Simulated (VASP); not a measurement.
Output of a VASP run:

### OSZICAR
```
       N       E                     dE             d eps       ncg     rms          rms(c)
DAV:   1     0.360670391969E+02    0.36067E+02   -0.36707E+03  2016   0.843E+02
DAV:   2    -0.584874746611E+01   -0.41916E+02   -0.40722E+02  2614   0.153E+02
DAV:   3    -0.744514952879E+01   -0.15964E+01   -0.15943E+01  2506   0.346E+01
DAV:   4    -0.748662034106E+01   -0.41471E-01   -0.41434E-01  3001   0.531E+00
DAV:   5    -0.748719507360E+01   -0.57473E-03   -0.57471E-03  2565   0.553E-01    0.245E+00
DAV:   6    -0.740945058936E+01    0.77744E-01   -0.17755E-01  2144   0.246E+00    0.174E+00
DAV:   7    -0.741434429478E+01   -0.48937E-02   -0.59348E-02  2712   0.159E+00    0.942E-01
DAV:   8    -0.741909450467E+01   -0.47502E-02   -0.93540E-03  2266   0.806E-01    0.145E-01
DAV:   9    -0.741908229374E+01    0.12211E-04   -0.34053E-04  2579   0.163E-01    0.427E-02
DAV:  10    -0.741915324107E+01   -0.70947E-04   -0.10014E-04  2230   0.899E-02    0.204E-02
DAV:  11    -0.741915550621E+01   -0.22651E-05   -0.68385E-06  3011   0.248E-02    0.608E-03
DAV:  12    -0.741915559213E+01   -0.85927E-07   -0.34939E-07  1390   0.570E-03
   1 F= -.74191556E+01 E0= -.74191556E+01  d E =-.256249E-10
```

### OUTCAR
```
------------------------ aborting loop because EDIFF is reached ----------------------------------------
  FORCE on cell =-STRESS in cart. coord.  units (eV):
  Direction    XX          YY          ZZ          XY          YZ          ZX
  --------------------------------------------------------------------------------------
  Total        0.1067514      0.0324512      0.0613697      0.0011710      0.0006771     -0.0039136
  in kB        5.2055410      1.5824262      2.9925853      0.0571012      0.0330156     -0.1908375
  external PRESSURE =       3.2601842 kB  Pullay stress =       0.0000000 kB
  volume of cell :       32.86
      direct lattice vectors                 reciprocal lattice vectors
     0.000000000  2.542120000  2.542120000    -0.196686230  0.196686230  0.196686230
     2.542120000  0.000000000  2.542120000     0.196686230 -0.196686230  0.196686230
     2.542120000  2.542120000  0.000000000     0.196686230  0.196686230 -0.196686230
  FREE ENERGIE OF THE ION-ELECTRON SYSTEM (eV)
  ---------------------------------------------------
  free  energy   TOTEN  =        -7.4191555921 eV

  energy  without entropy=       -7.4191555921  energy(sigma->0) =       -7.41915559
```
(Selected blocks of OUTCAR.)

POSCAR:
```
LiCl
1
    0.0000000000     2.5421200000     2.5421200000
    2.5421200000     0.0000000000     2.5421200000
    2.5421200000     2.5421200000     0.0000000000
Li Cl
1 1
Direct
 -0.0045450000   0.0154800000   0.0014760000
  0.5045450000   0.4845200000   0.4985240000
```

Reconstruct the remaining input files.

Several could match; the one computed here: the input of the run itself, PBE GGA, plane waves, VASP's PBE PAW potentials (set 64).

KPOINTS:
```
Automatic
0
gamma
 6 6 6
```

INCAR:
```
# general
SYSTEM = LiCl
PREC   = Accurate
ENCUT  = 400
LREAL  = .FALSE.
LASPH  = .TRUE.

# electronic loop
EDIFF  = 1E-6
NELM   = 100
ALGO   = Normal

# smearing
ISMEAR = -1
SIGMA  = 0.05

# functional
GGA    = PE

# ions
ISIF   = 2

# output
LWAVE  = .FALSE.
LCHARG = .FALSE.
```

POTCAR, in this order: Li_sv Cl (PBE.64 set). Program: vasp_std.

At this cut-off the stress carries a Pulay error, which pulls relaxed volumes low.

The structure comes from a computed database's LiCl entry; how it stands against other phases isn't given here. The cell was not relaxed at this level, atoms are displaced from their ideal sites.
